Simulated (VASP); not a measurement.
Output of a VASP run:

**OSZICAR**
```
       N       E                     dE             d eps       ncg     rms          rms(c)
DAV:   1     0.776895058788E+02    0.77690E+02   -0.83524E+03  2288   0.135E+03
DAV:   2    -0.245736369550E+02   -0.10226E+03   -0.98372E+02  2647   0.324E+02
DAV:   3    -0.276468467123E+02   -0.30732E+01   -0.30229E+01  2912   0.503E+01
DAV:   4    -0.276865253929E+02   -0.39679E-01   -0.39268E-01  2599   0.538E+00
DAV:   5    -0.276870970361E+02   -0.57164E-03   -0.57121E-03  2885   0.544E-01    0.294E+01
DAV:   6    -0.242860507345E+02    0.34010E+01   -0.15252E+01  2484   0.323E+01    0.117E+01
DAV:   7    -0.242203961372E+02    0.65655E-01   -0.29188E-01  2491   0.510E+00    0.677E+00
DAV:   8    -0.241888498422E+02    0.31546E-01   -0.51668E-02  2460   0.193E+00    0.314E-01
DAV:   9    -0.241877225046E+02    0.11273E-02   -0.70881E-03  2608   0.549E-01    0.125E-01
DAV:  10    -0.241875957127E+02    0.12679E-03   -0.79138E-04  2590   0.307E-01    0.239E-02
DAV:  11    -0.241875867684E+02    0.89443E-05   -0.42536E-05  2588   0.673E-02    0.123E-02
DAV:  12    -0.241875868182E+02   -0.49774E-07   -0.16736E-06  2695   0.153E-02    0.140E-03
DAV:  13    -0.241875867925E+02    0.25668E-07   -0.51460E-08  1354   0.277E-03
   1 F= -.24187587E+02 E0= -.24187647E+02  d E =0.180134E-03
```

OUTCAR:
```
------------------------ aborting loop because EDIFF is reached ----------------------------------------
  FORCE on cell =-STRESS in cart. coord.  units (eV):
  Direction    XX          YY          ZZ          XY          YZ          ZX
  --------------------------------------------------------------------------------------
  Total        3.1962135      3.1962135      3.1962135      0.0000000      0.0000000     -0.0000000
  in kB      252.1163705    252.1163705    252.1163705      0.0000000      0.0000000     -0.0000000
  external PRESSURE =     252.1163705 kB  Pullay stress =       0.0000000 kB
  volume of cell :       20.31
      direct lattice vectors                 reciprocal lattice vectors
     0.000000000  2.165567747  2.165567747    -0.230886335  0.230886335  0.230886335
     2.165567747  0.000000000  2.165567747     0.230886335 -0.230886335  0.230886335
     2.165567747  2.165567747  0.000000000     0.230886335  0.230886335 -0.230886335
  FREE ENERGIE OF THE ION-ELECTRON SYSTEM (eV)
  ---------------------------------------------------
  free  energy   TOTEN  =       -24.1875867925 eV

  energy  without entropy=      -24.1877669266  energy(sigma->0) =      -24.18764684
```
(Selected blocks of OUTCAR.)

File POSCAR:
```
TaC
1
    0.0000000000     2.1655677473     2.1655677473
    2.1655677473     0.0000000000     2.1655677473
    2.1655677473     2.1655677473     0.0000000000
Ta C
1 1
Direct
  0.0000000000   0.0000000000   0.0000000000
  0.5000000000   0.5000000000   0.5000000000
```

Question: Write an INCAR and KPOINTS that could have produced this output.

Answer: This is not unique; one that fits is the input of the run itself, LDA (Ceperley-Alder, Perdew-Zunger), plane waves, VASP's LDA PAW potentials (set 64).

INCAR:
```
ALGO = Normal
EDIFF = 1E-7
ENCUT = 520
ISIF = 2
ISMEAR = 1
LASPH = .TRUE.
LCHARG = .FALSE.
LMAXMIX = 6
LREAL = .FALSE.
LWAVE = .FALSE.
NELM = 100
PREC = Accurate
SIGMA = 0.1
SYSTEM = TaC
```

**KPOINTS**
```
Automatic mesh
0
Gamma
14 14 14
0 0 0
```

POTCAR, in this order: Ta_pv C (LDA.64 set). Program: vasp_std.

The compound is TaC in the rock salt structure. This cell is one point of a volume scan, at 0.94 of the reference volume. The electron count is odd and the run is not spin-polarised, which forces a metal.
